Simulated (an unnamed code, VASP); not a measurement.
# Cross-check of CrTeSe (1T CrSeTe monolayer) between VASP and the unnamed code, part 2 of 2

Wanted: the spread between two codes on one cell, functional and k mesh. Of the first pair: The structure shown is the end of the unnamed-code relaxation below.

VASP 6.6.1 and the unnamed code.

So far: Set-up; the unnamed code: relaxation, PBE, DFT+U; VASP: single point, PBE, DFT+U, cell relaxed in part, pair 1.

### Step 3. VASP: single point, PBE, DFT+U, cell relaxed in part, pair 1 (continued)

Level of this step: VASP Kohn-Sham DFT of a periodic cell, PBE, DFT+U (Cr d 1.75 eV), VASP PAW PBE potentials, recommended, spin-polarised from a ferromagnetic start (one magnetic atom a cell); plane waves and PAW (Cr_pv, Se, Te) (VASP).

Numbers of over 12 decimals in the logs are rounded to 6 here.

From OUTCAR (step 3):

```text
 ion  position               nearest neighbor table
   1  0.000  0.000  0.511-   2 2.48   2 2.48   2 2.48   3 2.82   3 2.82   3 2.82
   2  0.333  0.667  0.598-   1 2.48   1 2.48   1 2.48
   3  0.667  0.333  0.391-   1 2.82   1 2.82   1 2.82

The overall configuration has the point symmetry C_3v.

----------------------------------------------------------------------------------------

  volume of cell :     176.2442

  direct lattice vectors                    reciprocal lattice vectors
     3.557533779  0.000000000  0.000000000     0.281093606  0.162289469  0.000000000
    -1.778766890  3.080914628  0.000000000     0.000000000  0.324578939  0.000000000
     0.000000000  0.000000000 16.080000000     0.000000000  0.000000000  0.062189055

 Following reciprocal coordinates:
            Coordinates               Weight
  0.000000  0.000000  0.000000      1.000000
  0.125000 -0.000000  0.000000      6.000000
  0.250000 -0.000000  0.000000      6.000000
  0.375000 -0.000000  0.000000      6.000000
  0.500000 -0.000000  0.000000      3.000000
  0.125000  0.125000  0.000000      6.000000
  0.250000  0.125000  0.000000     12.000000
  0.375000  0.125000  0.000000     12.000000
  0.250000  0.250000  0.000000      6.000000
  0.375000  0.250000  0.000000      6.000000
   k-points           NKPTS =     10   k-points in BZ     NKDIM =     10   number of bands    NBANDS=     23
   number of dos      NEDOS =    301   number of ions     NIONS =      3
   total plane-waves  NPLWV =  94080
[...]
17       3.7091      0.00000
     18       4.5525      0.00000
     19       5.3646      0.00000
     20       6.3579      0.00000
     21       7.1512      0.00000
     22       7.5894      0.00000
     23       8.0449      0.00000

 k-point     3 :       0.2500   -0.0000    0.0000
  band No.  band energies     occupation
      1     -41.8572      1.00000
      2     -41.8536      1.00000
      3     -41.8442      1.00000
      4     -13.7025      1.00000
      5     -12.2744      1.00000
      6      -4.5192      1.00000
      7      -3.8943      1.00000
      8      -3.0243      1.00000
      9      -2.3077      1.00000
     10      -2.1017      1.00000
     11      -0.6863      0.00234
     12       1.0520      0.00000
     13       1.5893      0.00000
     14       2.0606      0.00000
     15       2.5150      0.00000
     16       2.7236      0.00000
     17       4.4198      0.00000
     18       5.0487      0.00000
     19       5.6988      0.00000
     20       6.0167      0.00000
     21       6.5973      0.00000
     22       7.4715      0.00000
     23       7.9977      0.00000

 k-point     4 :       0.3750   -0.0000    0.0000
  band No.  band energies     occupation
      1     -41.8630      1.00000
      2     -41.8552      1.00000
      3     -41.8464      1.00000
      4     -13.3019      1.00000
      5     -11.6379      1.00000
      6      -5.1820      1.00000
      7      -4.7154      1.00000
      8      -3.4830      1.00000
      9      -2.4636      1.00000
     10      -2.3662      1.00000
     11      -1.1599      0.96827
     12       0.7537      0.00000
     13       1.9113      0.00000
     14       2.0746      0.00000
     15       2.7220      0.00000
     16       2.8194      0.00000
     17       4.2678      0.00000
     18       4.9845      0.00000
     19       5.6175      0.00000
     20       6.1604      0.00000
     21       6.9291      0.00000
     22       7.2222      0.00000
     23       7.7763      0.00000

 k-point     5 :       0.5000   -0.0000    0.0000
  band No.  band energies     occupation
      1     -41.8666      1.00000
      2     -41.8546      1.00000
      3     -41.8472      1.00000
      4     -13.1201      1.00000
      5     -11.2832      1.00000
      6      -5.8902      1.00000
      7      -5.1144      1.00000
      8      -2.9029      1.00000
      9      -2.7308      1.00000
     10      -2.5351      1.00000
     11      -1.3241      0.99877
     12       0.6633      0.00000
     13       2.0907      0.00000
     14       2.3805      0.00000
     15       2.4293      0.00000
     16       2.8546      0.00000
     17       3.9512      0.00000
     18       4.6667      0.00000
     19       5.8683      0.00000
     20       6.3551      0.00000
     21       7.3158      0.00000
     22       7.8161      0.00000
     23       8.1791      0.00000

------------------------ aborting loop because EDIFF is reached ----------------------------------------

  FORCE on cell =-STRESS in cart. coord.  units (eV):
  Direction    XX          YY          ZZ          XY          YZ          ZX
  --------------------------------------------------------------------------------------
  augment    60.45070    60.45072    59.06110     0.00002    -0.00000    -0.00000
  -------------------------------------------------------------------------------------
  Total       -0.0135837     -0.0135837      0.0029329      0.0000000      0.0000000     -0.0000000
  in kB       -0.1234854     -0.1234854      0.0266617      0.0000000      0.0000000     -0.0000000
  external PRESSURE =      -0.0734363 kB  Pullay stress =       0.0000000 kB

 VOLUME and BASIS-vectors are now :
 -----------------------------------------------------------------------------
  energy-cutoff  :      520.00
  volume of cell :      176.24
      direct lattice vectors                 reciprocal lattice vectors
     3.557533779  0.000000000  0.000000000     0.281093606  0.162289469  0.000000000
    -1.778766890  3.080914628  0.000000000     0.000000000  0.324578939  0.000000000
     0.000000000  0.000000000 16.080000000     0.000000000  0.000000000  0.062189055

 POSITION                                       TOTAL-FORCE (eV/Angst)
 -----------------------------------------------------------------------------------
      0.00000      0.00000      8.22461         0.000000      0.000000     -0.032239
     -0.00000      2.05394      9.61000        -0.000000      0.000000      0.022380
      1.77877      1.02697      6.28539         0.000000     -0.000000      0.009859
 -----------------------------------------------------------------------------------
    total drift:                               -0.000000     -0.000000     -0.000938

  FREE ENERGIE OF THE ION-ELECTRON SYSTEM (eV)
  ---------------------------------------------------
  free  energy   TOTEN  =       -15.8913185925 eV

  energy  without entropy=      -15.8773078298  energy(sigma->0) =      -15.88431321

 total charge
# of ion       s       p       d       tot
------------------------------------------
    1        0.278   6.233   4.098  10.609
    2        1.470   2.342   0.035   3.848
    3        1.402   1.903   0.033   3.337
--------------------------------------------------
tot          3.150  10.479   4.166  17.794

 magnetization (x)
# of ion       s       p       d       tot
------------------------------------------
    1        0.041   0.025   3.009   3.075
    2       -0.006  -0.215   0.010  -0.211
    3       -0.000  -0.125   0.002  -0.123
--------------------------------------------------
tot          0.035  -0.315   3.021   2.741

[... 5 further parts left out ...]
```

### Step 4. Side by side

Known differences besides the potentials themselves: U acts on the PAW sphere in VASP and on atomic orbitals in the unnamed code, so only states and trends compare; the data sets hold 46 valence electrons in the unnamed code (on its default PAW (the set named soft_2) files) and 24 in VASP; the cutoff is 420 eV in the unnamed code and 520 eV in VASP; the unnamed code's pressure holds a Pulay correction, VASP's none; site moments are counted in spheres of each program's own size. Total energies have different zeros and are not compared.

The two programs side by side:

| quantity | unnamed code | VASP | difference |
| --- | --- | --- | --- |
| pressure (GPa) | 0.00 | -0.01 | +0.01 |
| total moment (μB) | 2.80 | 2.78 | +0.02 |
| moment on Cr1 (μB) | 2.92 | 3.08 | -0.15 |
| moment on Se2 (μB) | -0.21 | -0.21 | 0.00 |
| moment on Te3 (μB) | -0.12 | -0.12 | 0.00 |

The largest component of a force difference here is 30 meV/Å. Where the cell holds vacuum, a pressure given here is an average over it and none of the material.

### Step 5. The unnamed code: relaxation, PBE, DFT+U

The two programs are compared at the cell with which this relaxation starts, whose forces are those of its first step.

The structure compared here is the start of the unnamed-code relaxation; VASP solves that cell, so the two are compared at the walk's first step.

This is the run of step 2 again, met here at its other cell.

### Step 6. VASP: single point, PBE, DFT+U, start cell, pair 2

The same cell, functional, mesh and smearing now go to VASP, with its own data sets.

Input file INCAR:

```
SYSTEM = CrTeSe
  PREC = Accurate
  ENCUT = 520
  EDIFF = 1E-7
  ISMEAR = -1
  SIGMA = 0.05
  LREAL = .False.
  LASPH = .True.
  NELM = 150
  ALGO = Normal
  ISIF = 2
  LWAVE = .False.
  LCHARG = .False.
  ISPIN = 2
  MAGMOM = 3 0 0
  LORBIT = 11
  LMAXMIX = 4
  LDAU = .True.
  LDAUTYPE = 2
  LDAUL = 2 -1 -1
  LDAUU = 1.75 0 0
  LDAUJ = 0 0 0
  LDAUPRINT = 1
  GGA = PE
  NBANDS = 23
```

Input file POSCAR:

```
CrTeSe
1.0
    3.6138493811      0.0000000000      0.0000000000
   -1.8069246906      3.1296853695      0.0000000000
    0.0000000000      0.0000000000     16.0800000000
Cr Se Te
1 1 1
Direct
    0.0000000000      0.0000000000      0.5108146487
    0.3333333333      0.6666666667      0.5940530353
    0.6666666667      0.3333333333      0.3951323060
```

Input file KPOINTS:

```
Automatic mesh
0
Gamma
  8 8 1
  0 0 0
```

PAW data sets: Cr_pv, Se and Te (PBE family, release 64).

Started as:

```sh
mpirun -np 1 vasp_std > vasp.out
```

The log of the run:

```text
[... set-up lines as in an earlier step ...]
 entering main loop
N       E                     dE             d eps       ncg     rms          rms(c)
DAV:   1     0.137726573126E+03    0.13773E+03   -0.11110E+04  1080   0.809E+02
DAV:   2    -0.538706137174E+01   -0.14311E+03   -0.13611E+03  1064   0.197E+02
DAV:   3    -0.167871138499E+02   -0.11400E+02   -0.11258E+02  1165   0.527E+01
DAV:   4    -0.171029930853E+02   -0.31588E+00   -0.31574E+00  1219   0.906E+00
[...]
DAV:  28    -0.158768827467E+02   -0.73233E-06   -0.10631E-08   833   0.261E-04    0.746E-05
DAV:  29    -0.158768829008E+02   -0.15411E-06   -0.24337E-09   791   0.139E-04    0.314E-05
DAV:  30    -0.158768829352E+02   -0.34365E-07   -0.57225E-10   723   0.698E-05
   1 F= -.15876883E+02 E0= -.15868826E+02  d E =-.161145E-01  mag=     2.6829
```

Parts of OUTCAR (step 6):

```text
 POSITION                                       TOTAL-FORCE (eV/Angst)
 -----------------------------------------------------------------------------------
      0.00000      0.00000      8.21390        -0.000000     -0.000000     -0.001597
     -0.00000      2.08646      9.55237         0.000000      0.000000      0.153279
      1.80692      1.04323      6.35373        -0.000000      0.000000     -0.151682
 -----------------------------------------------------------------------------------
    total drift:                                0.000000      0.000000      0.000241

  FREE ENERGIE OF THE ION-ELECTRON SYSTEM (eV)
  ---------------------------------------------------
  free  energy   TOTEN  =       -15.8768829352 eV

  energy  without entropy=      -15.8607684202  energy(sigma->0) =      -15.86882568

 magnetization (x)
# of ion       s       p       d       tot
------------------------------------------
    1        0.044   0.026   2.978   3.047
    2       -0.006  -0.219   0.010  -0.214
    3       -0.002  -0.157   0.002  -0.157
--------------------------------------------------
tot          0.036  -0.350   2.990   2.676
```

### Step 7. Differences

What differs besides the data sets and the points named for the pairs above, as far as they apply: the data sets hold 46 valence electrons in the unnamed code (on its default PAW (the set named soft_2) files) and 24 in VASP. Total energies have different zeros and are not compared.

Forces (eV/Å; atoms numbered as in POSCAR):

| atom | unnamed code x, y, z | VASP x, y, z |
| --- | --- | --- |
| Cr1 | 0.000, 0.000, 0.023 | 0.000, 0.000, -0.002 |
| Se2 | 0.000, 0.000, 0.135 | 0.000, 0.000, 0.153 |
| Te3 | 0.000, 0.000, -0.158 | 0.000, 0.000, -0.152 |

The forces differ by 10 meV/Å r.m.s., which is 14.6 % of the r.m.s. force of 0.072 eV/Å (both taken over all components). Moments aren't recorded for both runs of this pair, so they may hold unlike magnetic states. Where the cell holds vacuum, a pressure given here is an average over it and none of the material.

### Step 8. Summary of results

```
difference in total moment (single point, PBE, DFT+U, cell relaxed in part, pair 1) : 0.016 μB
r.m.s. force difference (single point, PBE, DFT+U, cell relaxed in part, pair 1)    : 13 meV/Å
r.m.s. force difference (single point, PBE, DFT+U, start cell, pair 2)              : 10 meV/Å
```

The r.m.s. force difference is 13 meV/Å (single point, PBE, DFT+U, cell relaxed in part, pair 1). The data sets hold unlike numbers of valence electrons (46 in the unnamed code and 24 in VASP), so part of the differences may come from the potentials. By the marks of this series, far apart in the single point, PBE, DFT+U, cell relaxed in part, pair 1 pair: the r.m.s. force difference, 13 meV/Å. What causes the difference of the single point, PBE, DFT+U, cell relaxed in part, pair 1 pair stays open here. How closely two codes agree says nothing of how well the functional describes the real material.

[Lines on the potential files, build, host, timing and source positions are cut from VASP's logs without a mark.]

[Logs are printed without paths, hosts, clocks, repeated set-up lines and the standing remarks that a program may print on its own settings, such as how far it seeks lower states.]

[Hosts, paths, dates, database ids (printed as entryN), source tags and the programs' standing remarks are cut or masked in the printed files.]

[VASP runs that did not converge can be left out without a line of their own.]
